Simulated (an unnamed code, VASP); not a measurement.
**SnTeSe in two plane-wave programs**

Wanted: the spread between two codes on one cell, functional and k mesh. The cell is taken from a series of runs on this material, whose earlier steps may have relaxed, scaled, displaced or heated it; both programs get it as it stands.

Program: the unnamed code. Level of theory: plane waves, with VASP 6.6.1 beside it; PBE. Results are calculated unless marked as measured.

**1. The structure**

The cell holds 3 atoms: 1 Sn, 1 Se and 1 Te. Its edges and angles: a = 3.913 Å, b = 3.913 Å, c = 30.000 Å, α = 90.0°, β = 90.0°, γ = 120.0°. Vacuum lies along c.

**2. The unnamed code: zone-centre phonons, PBE, pair 1**

The unnamed code runs on its PAW soft_1 files.

Second derivatives magnify differences that forces hide, and they need a tight electronic threshold.

Contents of input.yaml:

```yaml
crystal:
  lattice:
    - [3.9127600331, 0.0, 0.0]
    - [-1.9563800165, 3.3885495876, 0.0]
    - [0.0, 0.0, 30.0]
  atoms:
    - { symbol: Sn, position: [0.0, 0.0, 0.3355929058] }
    - { symbol: Se, position: [0.3333333333, 0.6666666667, 0.3882739387] }
    - { symbol: Te, position: [0.6666666667, 0.3333333333, 0.2727998221] }
  periodic: [true, true, false]
kpoints:
  mp_grid: { grid: [12, 12, 1] }
hamiltonian:
  xc: pbe
  pseudopotentials: { kind: paw, paw: { folder: soft_1 } }
scf:
  occupations: { method: methfessel_paxton, width: 0.2 }
output:
  eigenvalues: true
phonons:
  method: dfpt
```

Launch:

```sh
> dft run input.yaml --threads 8 --pin off --max-ram 16384MiB --backend cpu --events-out ev --progress --plain --runs-dir out
```

Numbers of over 12 decimals in the logs are rounded to 6 here.

Log:

```text
Engine: dft, x86_64-unknown-linux-gnu
Pseudopotentials: kind: paw
Pseudopotential: Sn, paw, valence charge 14, recommended cutoff 420 eV (normal), soft_1/Sn.paw
Pseudopotential: Se, paw, valence charge 16, recommended cutoff 420 eV (normal), soft_1/Se.paw
Pseudopotential: Te, paw, valence charge 16, recommended cutoff 420 eV (normal), soft_1/Te.paw
Functional definition: PBE
  parameter kappa = 0.804
  parameter beta = 0.066725
  exchange = pbe_x(kappa = kappa, mu = beta*pi^2/3)
  correlation = pbe_c(beta = beta)
Crystal: 3 atoms, lattice volume = 397.757 Å³
Basis set: ecut = 420 eV, 7853 PW (Γ), exchange–correlation on 54×54×432 points (8 copies of the dense FFT grid, shifted against one another)
Bands: 28, of which v1, the nominal top of the filled ones, is band 23 counted from 1 (22 counted from 0)
Symmetry: 6 space group operations
k-points: 43 of 144 (irreducible under 2 space group operations, time reversal used)
Non-local potential: Sn, projectors of the file, l = 0: 2, l = 1: 2, l = 2: 2, l = 3: 1
Non-local potential: Se, projectors of the file, l = 0: 2, l = 1: 2, l = 2: 3, l = 3: 1
Non-local potential: Te, projectors of the file, l = 0: 2, l = 1: 2, l = 2: 2, l = 3: 1
PAW form: soft (Blöchl's): semilocal exchange-correlation on the pseudo side does not see the compensation charge
PAW one-centre angular grid: Sn, 590 points (default); XC on 64 Gauss nodes
PAW one-centre angular grid: Se, 590 points (default); XC on 64 Gauss nodes
PAW one-centre angular grid: Te, 590 points (default); XC on 64 Gauss nodes
Initial density: superposition of atomic densities (neutral atoms: chi_scale 0, normalization atom)
Initial wavefunctions: pseudopotential atomic-orbital guess
Functional: x = pbe(κ = 0.804, μ = 0.219515), c = pbe(β = 0.066725)
iter 1 solved again at ethr=1.77e-3 eV; its pass at ethr=3.10e-3 eV (dr2=8.12e-1 eV) is discarded
SCF iter   1: F=—  HF=-18474.111967 eV  |F-HF|=—  |Δ(HF+E_count)|=         —  Δρ=1.10e-2  dr2=8.30e-1  ethr=1.77e-3  ⟨swp⟩=1.2  Hψ=9641  notcnv=0
preconditioner: auto → LDOS  [insulator: Δε(μ)=0.166 eV  Ē_g=9.080 eV  σ=0.200 eV  W_gap=0.63  n_scr=48 (ndim 8)  ℏωp=7.4 eV  f_vac=0.751  D(μ)=1.16/eV (n_scr^D=6)  ε∞_Penn≈1.7  β→1.0]
SCF iter   2: F=—  HF=-18473.991211 eV  |F-HF|=—  |Δ(HF+E_count)|=   1.21e-1  S|Δr|=    0.00e0  Δρ=5.25e-3  dr2=3.90e-1  ethr=1.77e-3  ⟨swp⟩=3.8  Hψ=2968  notcnv=0  defer=11
SCF iter   3: F=—  HF=-18473.940715 eV  |F-HF|=—  |Δ(HF+E_count)|=   5.05e-2  S|Δr|=    0.00e0  Δρ=1.36e-3  dr2=2.10e-2  ethr=8.47e-4  ⟨swp⟩=3.2  Hψ=2549  notcnv=0  defer=11
SCF iter   4: F=—  HF=-18473.936328 eV  |F-HF|=—  |Δ(HF+E_count)|=   4.39e-3  S|Δr|=    0.00e0  Δρ=3.61e-4  dr2=1.23e-3  ethr=4.57e-5  ⟨swp⟩=3.4  Hψ=2717  notcnv=0  defer=11
SCF iter   5: F=—  HF=-18473.936216 eV  |F-HF|=—  |Δ(HF+E_count)|=   1.11e-4  S|Δr|=    0.00e0  Δρ=1.02e-4  dr2=5.72e-5  ethr=2.68e-6  ⟨swp⟩=3.2  Hψ=2172  notcnv=0  defer=11
SCF iter   6: F=—  HF=-18473.936236 eV  |F-HF|=—  |Δ(HF+E_count)|=   1.94e-5  S|Δr|=    0.00e0  Δρ=2.80e-5  dr2=4.58e-6  ethr=1.24e-7  ⟨swp⟩=2.9  Hψ=2420  notcnv=0  defer=11
SCF iter   7: F=—  HF=-18473.936285 eV  |F-HF|=—  |Δ(HF+E_count)|=   4.94e-5  S|Δr|=    0.00e0  Δρ=7.89e-6  dr2=3.22e-7  ethr=9.95e-9  ⟨swp⟩=3.9  Hψ=2525  notcnv=0  defer=11
SCF iter   8: F=—  HF=-18473.936286 eV  |F-HF|=—  |Δ(HF+E_count)|=   4.23e-7  S|Δr|=    0.00e0  Δρ=2.16e-6  dr2=1.56e-8  ethr=7.01e-10  ⟨swp⟩=3.5  Hψ=2486  notcnv=0  defer=11
SCF iter   9: F=—  HF=-18473.936286 eV  |F-HF|=—  |Δ(HF+E_count)|=   7.56e-8  S|Δr|=    0.00e0  Δρ=7.37e-7  dr2=1.37e-9  ethr=3.39e-11  ⟨swp⟩=3.0  Hψ=2459  notcnv=0  defer=11
SCF iter  10: F=—  HF=-18473.936286 eV  |F-HF|=—  |Δ(HF+E_count)|=   2.75e-8  S|Δr|=    0.00e0  Δρ=1.96e-7  dr2=1.23e-10  ethr=2.97e-12  ⟨swp⟩=3.1  Hψ=2544  notcnv=0  defer=11
SCF iter  11: F=—  HF=-18473.936286 eV  |F-HF|=—  |Δ(HF+E_count)|=  9.57e-10  S|Δr|=    0.00e0  Δρ=5.80e-8  dr2=1.24e-11  ethr=1.00e-12  ⟨swp⟩=3.0  Hψ=2108  notcnv=0  defer=11
SCF iter  12: F=-18473.936286 eV  HF=-18473.936286 eV  |F-HF|=7.64e-11  |Δ(HF+E_count)|=   4.89e-9  S|Δr|=    0.00e0  Δρ=1.22e-8  dr2=5.47e-13  ethr=1.00e-12  ⟨swp⟩=15.9  Hψ=8011  notcnv=0
SCF 1 converged in 12 iterations: F = -18473.936286 eV  dr2 = 5.47e-13
  greatest PAW one-centre occupation: 1.000 electrons in one spin orbital (limit 2), on the Se atom at site 1 (counted from 0), in its partial waves of l = 2
DFPT response loops at Γ: preconditioner auto → none (partly filled bands, converged f_vac=0.755); β = 0.50; Broyden in place of MSR1
SCF converged after 12 iterations
Stability not checked: this state was not tested for a lower state beside it, because cold or Methfessel-Paxton smearing, or corrected tetrahedra, fill the levels in a way that the test cannot read (fill_not_monotonic; see scf.lower_state_search)
Free energy (F): -18473.936286 eV
Harris-Foulkes:  -18473.936286 eV  (|F-HF|=7.64e-11)
Internal energy: -18473.936171 eV  (E = F + TS)
E sigma→0 (E₀):  -18473.936257 eV
Entropy (-TS):   -0.000115 eV (-0.038 meV/atom)
Fermi energy:    -5.040571 eV
--- Per-component energies (eV) ---
  E_band       = -1372.795198
  E_kinetic    = 450.085166
  E_local      = -88292.231115  (includes V_loc(G=0)·N_el)
  E_nonlocal   = -143.354796
  E_hartree    = 43896.771070
  E_xc         = -332.183481
  E_vxc        = -270.939828  (∫ρ·V_xc dr)
  E_paw        = -11172.221398  (= ΣΔE_a)
  E_vpaw       = -909.896809  (= ΣTr[D̂ρ^β])
  E_aug_tail   = -0.000000  (compensation charges beyond the density's cutoff)
  E_ewald      = 37119.198383
  E_smearing   = -0.000115  (= −TS)
  E_closure    = -0.000000  (closes the sum)
  Σ components = -18473.936286   (vs F -18473.936286, Δ=0.00e0)
--- Band table (eV; the first three rows and the last of 43) ---
  k-point 0: bands = [... 19 lower, -6.2304, -6.2304, -4.8651, -4.8651, -4.3164, -2.1802 (-2.1802°), -1.3949, -1.3949, ... 1 higher]
  k-point 1: bands = [... 19 lower, -6.7569, -6.3634, -5.4550, -4.9281, -3.9179, -1.9064 (-1.9064°), -1.4361 (-1.4361°), -1.2419, ... 1 higher]
  k-point 2: bands = [... 19 lower, -6.9413, -6.6832, -6.3973, -5.0950, -3.6908, -2.0420, -0.9054 (-0.9054°), -0.7998, ... 1 higher]
  k-point 42: bands = [... 19 lower, -8.8294, -8.0059, -6.9508, -6.1880, -4.2117, -1.5830, -0.7433, -0.0610, ... 1 higher]
  ° read free of the cell's end (the report's vacuum.weakly_bound_levels)
--- Phonons (Γ-DFPT): 6 representative perturbations + reference, on 43 of 144 k-points (Σ response iterations 22) ---
  k mesh reduced under 2 symmetry operations, with k and −k counted as one. Each operation leaves every solved perturbation unchanged. A smaller set is not used because it would not reduce the number of displacements times k-points to solve
  ASR residual: 1.068e-4 → 0.000e0 eV/Å²; symmetrization residual: 3.000e-5 eV/Å²
  ASR residual per site (eV/Å²): 1.07e-4 1.82e-5 2.15e-5
  Γ frequencies (cm⁻¹): 0.00 0.00 0.00 77.85 77.85 123.84 123.84 130.58 214.60
  non-analytic LO–TO correction: not included (Born effective charges unavailable; polar crystals: no LO–TO splitting at Γ)
```

Wall time 38 s (8 threads of AMD EPYC 7B13 (Zen 3), shared host); peak memory 2.2 GiB.

Reading the cycles: dr2 is the Hartree energy of the density residual (eV), the measure of convergence; HF is the Harris–Foulkes estimate of the energy, which meets the free energy F at convergence.

[end of part 1 of 3]

[Lines on the potential files, build, host, timing and source positions are cut from VASP's logs without a mark.]

[Logs are printed without paths, hosts, clocks, repeated set-up lines and the standing remarks that a program may print on its own settings, such as how far it seeks lower states.]

[Hosts, paths, dates, database ids (printed as entryN), source tags and the programs' standing remarks are cut or masked in the printed files.]

[VASP runs that did not converge can be left out without a line of their own.]
